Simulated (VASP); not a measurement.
All values below come from PBE GGA, VASP's PBE PAW potentials (set 64) (plane waves; VASP).

A VASP calculation is set up with these files.

File KPOINTS:
```
Automatic
0
Gamma
 17 17 17
0 0 0
```

### INCAR
```
# general
SYSTEM   =  NbN
PREC     =  Accurate
ENCUT    =  400   # plane-wave cut-off (eV)
LREAL    =  .FALSE.
LASPH    =  .TRUE.   # aspherical one-centre terms

# electronic loop
EDIFF    =  1E-6   # SCF stop (eV)
NELM     =  100   # most electronic steps
ALGO     =  Normal
LMAXMIX  =  4   # l cut-off of mixed one-centre charges

# smearing
ISMEAR   =  -1   # Fermi-Dirac
SIGMA    =  0.1   # width (eV)

# functional
GGA      =  PE

# ions
ISIF     =  2

# output
LWAVE    =  .FALSE.
LCHARG   =  .FALSE.
```

### POSCAR
```
NbN
3.0647320
  0.0000000000   0.7071068531   0.7071068531
  0.7071068531   0.0000000000   0.7071068531
  0.7071068531   0.7071068531   0.0000000000
Nb N
1 1
direct
  0.5000000000   0.5000000000   0.5000000000
  0.0000000000   0.0000000000   0.0000000000
```

POTCAR, in this order: Nb_sv N (PBE.64 set). Program: vasp_std.

At this cut-off the stress carries a Pulay error, which pulls relaxed volumes low.

**Question.** Estimate the energy per atom (σ→0), pressure, band gap (on the k-mesh).

**Answer.** 
```yaml
energy per atom (σ→0): -10.229 eV/atom
band gap (on the k-mesh): none (metal, semimetal or under 0.01 eV)
pressure: 16.46 GPa
```

File OSZICAR:
```
...
DAV:   7    -0.204838610571E+02    0.94810E-01   -0.80349E-01  5556   0.901E+00    0.306E+00
DAV:   8    -0.204752265711E+02    0.86345E-02   -0.15465E-01  6059   0.382E+00    0.687E-01
DAV:   9    -0.204727157071E+02    0.25109E-02   -0.29376E-02  5670   0.137E+00    0.415E-01
DAV:  10    -0.204727261485E+02   -0.10441E-04   -0.25051E-03  6276   0.653E-01    0.139E-01
DAV:  11    -0.204726711004E+02    0.55048E-04   -0.45498E-04  5539   0.223E-01    0.362E-02
DAV:  12    -0.204726640301E+02    0.70703E-05   -0.14246E-05  5262   0.435E-02    0.269E-03
DAV:  13    -0.204726641258E+02   -0.95705E-07   -0.57864E-07  3393   0.989E-03
   1 F= -.20472664E+02 E0= -.20458423E+02  d E =-.284822E-01
```

The structure comes from a computed database's NbN entry; how it stands against other phases isn't given here. The cell was not relaxed at this level: the database's lattice was scaled by 0.98, so the volume is 5.9 % smaller than the database's and the crystal is compressed. VASP warned that the highest band is occupied, so more bands are needed.
